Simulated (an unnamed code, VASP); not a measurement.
# SnGe in two plane-wave programs, part 2 of 2

Aim: how closely do two programs agree when they are given the same cell, functional and k mesh? The cell is generated by rule, not measured, and may not be a known phase. The cell is taken from a series of runs on this material, whose earlier steps may have relaxed, scaled, displaced or heated it; both programs get it as it stands.

VASP 6.6.1 and the unnamed code.

So far: The starting structure; VASP: zone-centre phonons, LDA.

The structure was built from a prototype and need not be the compound's stable phase.

### Step 3. The unnamed code: zone-centre phonons, LDA

Level of this step: the unnamed code beside VASP: Kohn-Sham DFT, plane waves, LDA (unnamed code).

The unnamed code runs on its default PAW (the set named soft_2) files.

The same cell, functional (in two slightly different forms), mesh and smearing now go to the unnamed code, which takes its cutoff from its data sets.

Contents of input.yaml:

```yaml
crystal:
  lattice:
    - [4.2680191662, -2.9401e-06, 0.0]
    - [-2.1340070369, 3.6962144918, 0.0]
    - [0.0, 0.0, 7.0269472293]
  atoms:
    - { symbol: Ge, position: [0.3333333333, 0.6666666667, 0.0002705026] }
    - { symbol: Ge, position: [0.6666666667, 0.3333333333, 0.5002705026] }
    - { symbol: Sn, position: [0.3333333333, 0.6666666667, 0.3747294974] }
    - { symbol: Sn, position: [0.6666666667, 0.3333333333, 0.8747294974] }
kpoints:
  mp_grid: { grid: [12, 12, 6] }
hamiltonian:
  xc: lda
scf:
  occupations: { method: methfessel_paxton, width: 0.15 }
output:
  eigenvalues: true
phonons:
  method: dfpt
```

Run with:

```console
> dft run input.yaml --threads 4 --pin off --max-ram 7168MiB --backend cpu --events-out ev --progress --plain --runs-dir out
```

Numbers of over 12 decimals in the logs are rounded to 6 here.

Log:

```text
Engine: dft, aarch64-unknown-linux-gnu
Pseudopotentials: kind: paw
Pseudopotential: Ge, paw, valence charge 14, recommended cutoff 420 eV (normal), Ge.paw
Pseudopotential: Sn, paw, valence charge 14, recommended cutoff 420 eV (normal), Sn.paw
Functional definition: SPW92
  exchange = slater_x
  correlation = pw_c
Crystal: 4 atoms, lattice volume = 110.854 Å³
Basis set: ecut = 420 eV, 2177 PW (Γ), exchange–correlation on 60×60×96 points (8 copies of the dense FFT grid, shifted against one another)
Bands: 34, of which v1, the nominal top of the filled ones, is band 28 counted from 1 (27 counted from 0)
Symmetry: 12 space group operations
k-points: 242 of 864 (irreducible under 2 space group operations, time reversal used)
Non-local potential: Ge, projectors of the file, l = 0: 2, l = 1: 2, l = 2: 3, l = 3: 1
Non-local potential: Sn, projectors of the file, l = 0: 2, l = 1: 2, l = 2: 2, l = 3: 2
PAW form: soft (Blöchl's): semilocal exchange-correlation on the pseudo side does not see the compensation charge
PAW frozen core: Ge, regenerated for the run's functional, and the local potential with it (the file was generated under x = pbe(κ = 0.804, μ = 0.219515), c = pbe(β = 0.066725))
PAW frozen core: Sn, regenerated for the run's functional, and the local potential with it (the file was generated under x = pbe(κ = 0.804, μ = 0.219515), c = pbe(β = 0.066725))
PAW one-centre angular grid: Ge, 590 points (default); XC on 64 Gauss nodes
PAW one-centre angular grid: Sn, 590 points (default); XC on 64 Gauss nodes
Initial density: superposition of atomic densities (neutral atoms: chi_scale 0, normalization atom), corrected by the library's trained network
Initial wavefunctions: pseudopotential atomic-orbital guess
Functional: x = slater, c = lda
SCF iter   1: F=—  HF=-20190.288019 eV  |F-HF|=—  |Δ(HF+E_count)|=         —  Δρ=5.58e-3  dr2=1.43e-2  ethr=1.77e-3  ⟨swp⟩=6.2  Hψ=34094  notcnv=0
preconditioner: auto → Kerker (q_TF=auto, 2.435 Å⁻¹)  [metal: Δε(μ)=0.052 eV  Ē_g=20.944 eV  σ=0.150 eV  W_gap=0.29  n_scr=22 (ndim 8)  ℏωp=26.4 eV  f_vac=0.074  D(μ)=0.14/eV (n_scr^D=0)]
SCF iter   2: F=—  HF=-20190.280253 eV  |F-HF|=—  |Δ(HF+E_count)|=   7.77e-3  S|Δr|=    0.00e0  Δρ=3.04e-3  dr2=4.43e-3  ethr=2.55e-5  ⟨swp⟩=2.1  Hψ=13728  notcnv=0
SCF iter   3: F=—  HF=-20190.279156 eV  |F-HF|=—  |Δ(HF+E_count)|=   1.10e-3  S|Δr|=    0.00e0  Δρ=4.48e-4  dr2=2.31e-4  ethr=7.91e-6  ⟨swp⟩=3.0  Hψ=17132  notcnv=0
SCF iter   4: F=—  HF=-20190.279171 eV  |F-HF|=—  |Δ(HF+E_count)|=   1.48e-5  S|Δr|=    0.00e0  Δρ=3.51e-4  dr2=6.74e-5  ethr=4.12e-7  ⟨swp⟩=2.0  Hψ=14718  notcnv=0
SCF iter   5: F=—  HF=-20190.279080 eV  |F-HF|=—  |Δ(HF+E_count)|=   9.12e-5  S|Δr|=    0.00e0  Δρ=9.71e-5  dr2=1.12e-5  ethr=1.20e-7  ⟨swp⟩=2.0  Hψ=14718  notcnv=0
SCF iter   6: F=—  HF=-20190.279079 eV  |F-HF|=—  |Δ(HF+E_count)|=   1.48e-6  S|Δr|=    0.00e0  Δρ=3.65e-5  dr2=2.56e-6  ethr=1.99e-8  ⟨swp⟩=2.1  Hψ=12412  notcnv=0
SCF iter   7: F=—  HF=-20190.279076 eV  |F-HF|=—  |Δ(HF+E_count)|=   2.06e-6  S|Δr|=    0.00e0  Δρ=1.66e-5  dr2=4.50e-7  ethr=4.57e-9  ⟨swp⟩=2.0  Hψ=14794  notcnv=0
SCF iter   8: F=—  HF=-20190.279076 eV  |F-HF|=—  |Δ(HF+E_count)|=   1.18e-7  S|Δr|=    0.00e0  Δρ=3.99e-6  dr2=3.44e-8  ethr=8.03e-10  ⟨swp⟩=2.0  Hψ=14718  notcnv=0
SCF iter   9: F=—  HF=-20190.279076 eV  |F-HF|=—  |Δ(HF+E_count)|=   8.40e-9  S|Δr|=    0.00e0  Δρ=1.14e-6  dr2=2.72e-9  ethr=6.14e-11  ⟨swp⟩=2.0  Hψ=14728  notcnv=0
SCF iter  10: F=—  HF=-20190.279076 eV  |F-HF|=—  |Δ(HF+E_count)|=  4.51e-10  S|Δr|=    0.00e0  Δρ=4.23e-7  dr2=2.84e-10  ethr=4.85e-12  ⟨swp⟩=2.0  Hψ=12298  notcnv=0
SCF iter  11: F=—  HF=-20190.279076 eV  |F-HF|=—  |Δ(HF+E_count)|=  4.00e-11  S|Δr|=    0.00e0  Δρ=1.10e-7  dr2=2.26e-11  ethr=1.00e-12  ⟨swp⟩=1.0  Hψ=7940  notcnv=0
SCF iter  12: F=-20190.279076 eV  HF=-20190.279076 eV  |F-HF|=0.00e0  |Δ(HF+E_count)|=  3.64e-12  S|Δr|=    0.00e0  Δρ=2.71e-8  dr2=9.13e-13  ethr=1.00e-12  ⟨swp⟩=9.9  Hψ=37571  notcnv=0
SCF 1 converged in 12 iterations: F = -20190.279076 eV  dr2 = 9.13e-13
  greatest PAW one-centre occupation: 0.998 electrons in one spin orbital (limit 2), on the Ge atom at site 0 (counted from 0), in its partial waves of l = 2
DFPT response loops at Γ: preconditioner auto → Kerker (q_TF=auto, 2.435 Å⁻¹) (partly filled bands, converged f_vac=0.068); β = 1.00, the filter's whole step (`scf.mixing.beta` (0.50) is not read by the response loops under this deck's `scf.mixing.preconditioner`; to damp them name `kerker` or `kerker_dos`, under which they read `scf.mixing.beta`, and type it under 1.00, their step now; both keys bind the ground state too); Broyden in place of MSR1
SCF converged after 12 iterations
Stability not checked: this state was not tested for a lower state beside it, because cold or Methfessel-Paxton smearing, or corrected tetrahedra, fill the levels in a way that the test cannot read (fill_not_monotonic; see scf.lower_state_search)
Free energy (F): -20190.279076 eV
Harris-Foulkes:  -20190.279076 eV  (|F-HF|=0.00e0)
Internal energy: -20190.279516 eV  (E = F + TS)
E sigma→0 (E₀):  -20190.279186 eV
Entropy (-TS):   0.000440 eV (0.110 meV/atom)
Fermi energy:    8.169555 eV
--- Per-component energies (eV) ---
  E_band       = -553.107662
  E_kinetic    = 601.917915
  E_local      = -7301.704273  (includes V_loc(G=0)·N_el)
  E_nonlocal   = 787.271019
  E_hartree    = 3517.859737
  E_xc         = -907.729486
  E_vxc        = -326.860752  (∫ρ·V_xc dr)
  E_paw        = -11875.591867  (= ΣΔE_a)
  E_vpaw       = -1349.451645  (= ΣTr[D̂ρ^β])
  E_aug_tail   = 0.000613  (compensation charges beyond the density's cutoff)
  E_ewald      = -5016.969623
  E_core_change = 4.666449  (= ΣΔE_core)
  E_smearing   = 0.000440  (= −TS)
  E_closure    = 0.000000  (closes the sum)
  Σ components = -20190.279076   (vs F -20190.279076, Δ=0.00e0)
--- Band table (eV; the first three rows and the last of 242) ---
  k-point 0: bands = [... 24 lower, 6.8179, 7.5338, 7.8698, 8.0582, 8.2777, 8.2777, 10.3194, 10.3194, ... 2 higher]
  k-point 1: bands = [... 24 lower, 6.8861, 6.8861, 7.9492, 8.1194, 8.1194, 8.8730, 10.4773, 10.4773, ... 2 higher]
  k-point 2: bands = [... 24 lower, 7.0849, 7.0849, 7.7686, 7.7686, 8.1832, 8.9451, 10.8477, 10.8477, ... 2 higher]
  k-point 241: bands = [... 24 lower, 4.7794, 4.7794, 6.0899, 6.0899, 9.4946, 9.4946, 11.9449, 11.9449, ... 2 higher]
--- Phonons (Γ-DFPT): 4 representative perturbations + reference, on 242 of 864 k-points (Σ response iterations 12) ---
  k mesh reduced under 2 symmetry operations, with k and −k counted as one. Each operation leaves every solved perturbation unchanged. A smaller set is not used because it would not reduce the number of displacements times k-points to solve
  ASR residual: 6.261e-5 → 0.000e0 eV/Å²; symmetrization residual: 1.985e-4 eV/Å²
  ASR residual per site (eV/Å²): 6.26e-5 6.26e-5 3.66e-5 3.66e-5
  Γ frequencies (cm⁻¹): 0.00 0.00 0.00 36.97 36.97 158.23 207.70 226.98 226.98 237.22 237.22 238.26
  non-analytic LO–TO correction: not included (Born effective charges unavailable; polar crystals: no LO–TO splitting at Γ)
```

Wall time 1.9 min (4 threads of Arm Neoverse V2, shared host); peak memory 3 GiB.

In the SCF lines HF is the Harris–Foulkes energy and dr2 the Hartree energy of the density residual, in eV; the loop may stop once dr2 is under the threshold and the program's other checks hold. Hψ counts applications of the Hamiltonian.

### Step 4. Comparison

Known differences besides the potentials themselves: the two LDA forms differ slightly; the cutoff is 420 eV in the unnamed code and 500 eV in VASP; VASP's log shows a relativistic correction to its local exchange, the unnamed code's none. Total energies have different zeros and are not compared.

Compared:

```tsv
quantity	unnamed code	VASP	difference
optical mode 1 to 2 (cm⁻¹)	37.0	37.2	-0.2
optical mode 3 (cm⁻¹)	158.2	159.0	-0.46 %
optical mode 4 (cm⁻¹)	207.7	209.7	-0.96 %
optical mode 5 to 6 (cm⁻¹)	227.0	227.7	-0.32 %
optical mode 7 to 8 (cm⁻¹)	237.2	238.6	-0.59 %
optical mode 9 (cm⁻¹)	238.3	239.9	-0.67 %
```

Modes are paired by rising frequency, not by their patterns, so a pair may set unlike modes beside each other; they are those without the splitting of longitudinal modes.

### Step 5. What came out

- r.m.s. difference of the optical zone-centre modes, each program's sorted by frequency (zone-centre phonons, LDA): 1.2 cm⁻¹
- difference in optical mode 4 (zone-centre phonons, LDA): -1.0 %

The r.m.s. difference of the optical zone-centre modes, each program's sorted by frequency is 1.2 cm⁻¹ (zone-centre phonons, LDA). Among the rows given in per cent, the largest difference of the zone-centre phonons, LDA pair is in optical mode 4, -1.0 %. Such differences can come from data sets, numerical settings and the points named under the comparisons, not from the functional's error against experiment.

[Lines on the potential files, build, host, timing and source positions are cut from VASP's logs without a mark.]

[Logs are printed without paths, hosts, clocks, repeated set-up lines and the standing remarks that a program may print on its own settings, such as how far it seeks lower states.]

[Hosts, paths, dates, database ids (printed as entryN), source tags and the programs' standing remarks are cut or masked in the printed files.]

[VASP runs that did not converge can be left out without a line of their own.]
